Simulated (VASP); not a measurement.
Computed with LDA (Ceperley-Alder, Perdew-Zunger), VASP's LDA PAW potentials (set 64) (plane waves; VASP 6.6.1).

VASP ran on this input.

File KPOINTS:
```
Automatic
0
G
6 6 6
```

**INCAR**
```
ALGO = Normal
EDIFF = 1E-6
EDIFFG = -0.02
ENCUT = 400
IBRION = 2
ISIF = 3
ISMEAR = 0
LASPH = .True.
LCHARG = .False.
LREAL = .False.
LWAVE = .False.
NELM = 100
NSW = 60
PREC = Accurate
SIGMA = 0.05
SYSTEM = Mg2Si
```

**POSCAR**
```
Mg2Si
1.0
  0.0000000000   3.1208705102   3.1208705102
  3.1208705102   0.0000000000   3.1208705102
  3.1208705102   3.1208705102   0.0000000000
Mg Si
2 1
direct
  0.2500000000   0.2500000000   0.2500000000
  0.7500000000   0.7500000000   0.7500000000
  0.0000000000   0.0000000000   1.0000000000
```

POTCAR, in this order: Mg Si (LDA.64 set). Program: vasp_std.

What VASP printed:

OSZICAR:
```
       N       E                     dE             d eps       ncg     rms          rms(c)
DAV:   1     0.338678991828E+01    0.33868E+01   -0.26091E+03   256   0.606E+02
DAV:   2    -0.104384114305E+02   -0.13825E+02   -0.13018E+02   400   0.620E+01
DAV:   3    -0.107370000694E+02   -0.29859E+00   -0.29859E+00   288   0.105E+01
DAV:   4    -0.107383574714E+02   -0.13574E-02   -0.13574E-02   416   0.892E-01
DAV:   5    -0.107383615274E+02   -0.40560E-05   -0.40559E-05   320   0.312E-02    0.369E+00
DAV:   6    -0.101979093467E+02    0.54045E+00   -0.13333E+00   280   0.483E+00    0.203E+00
DAV:   7    -0.101147267726E+02    0.83183E-01   -0.40692E-01   344   0.281E+00    0.970E-01
DAV:   8    -0.101100374453E+02    0.46893E-02   -0.11406E-02   272   0.756E-01    0.188E-01
DAV:   9    -0.101099290018E+02    0.10844E-03   -0.47893E-04   296   0.122E-01    0.114E-01
DAV:  10    -0.101099368103E+02   -0.78085E-05   -0.55911E-05   352   0.429E-02    0.633E-02
DAV:  11    -0.101099358142E+02    0.99605E-06   -0.16822E-06   296   0.906E-03
   1 F= -.10109936E+02 E0= -.10109769E+02  d E =-.101099E+02
       N       E                     dE             d eps       ncg     rms          rms(c)
DAV:   1    -0.101102213156E+02   -0.28451E-03   -0.30926E-03   304   0.311E-01    0.458E-02
DAV:   2    -0.101101155482E+02    0.10577E-03   -0.30579E-04   280   0.855E-02    0.241E-02
DAV:   3    -0.101100992636E+02    0.16285E-04   -0.75875E-05   320   0.402E-02    0.499E-03
DAV:   4    -0.101100981437E+02    0.11199E-05   -0.18163E-06   288   0.100E-02    0.333E-03
DAV:   5    -0.101100977285E+02    0.41525E-06   -0.15004E-07   184   0.266E-03
   2 F= -.10110098E+02 E0= -.10109947E+02  d E =-.161914E-03
```

OUTCAR:
```
------------------------ aborting loop because EDIFF is reached ----------------------------------------
  FORCE on cell =-STRESS in cart. coord.  units (eV):
  Direction    XX          YY          ZZ          XY          YZ          ZX
  --------------------------------------------------------------------------------------
  Total       -0.0086171     -0.0086171     -0.0086171     -0.0000000     -0.0000000      0.0000000
  in kB       -0.2261643     -0.2261643     -0.2261643     -0.0000000     -0.0000000      0.0000000
  external PRESSURE =      -0.2261643 kB  Pullay stress =       0.0000000 kB
  volume of cell :       61.04
      direct lattice vectors                 reciprocal lattice vectors
    -0.000000000  3.125167337  3.125167337    -0.159991433  0.159991433  0.159991433
     3.125167337  0.000000000  3.125167337     0.159991433 -0.159991433  0.159991433
     3.125167337  3.125167337 -0.000000000     0.159991433  0.159991433 -0.159991433
  FREE ENERGIE OF THE ION-ELECTRON SYSTEM (eV)
  ---------------------------------------------------
  free  energy   TOTEN  =       -10.1100977285 eV

  energy  without entropy=      -10.1097954776  energy(sigma->0) =      -10.10994660

 reached required accuracy - stopping structural energy minimisation
```
(Selected blocks of OUTCAR.)

File CONTCAR:
```
Mg2Si
   1.00000000000000
    -0.0000000000000000    3.1251673371763609    3.1251673371763609
     3.1251673371763609    0.0000000000000000    3.1251673371763609
     3.1251673371763609    3.1251673371763609   -0.0000000000000000
  Mg              Si
     2     1
Direct
     0.2500000000000000    0.2500000000000000    0.2500000000000000
     0.7500000000000000    0.7500000000000000    0.7500000000000000
     0.0000000000000000    0.0000000000000000    1.0000000000000000
```

The compound is Mg2Si in the antifluorite structure. This run relaxes it. Symmetry was kept, so distortions that lower it aren't found. The start is the result of an earlier pass.
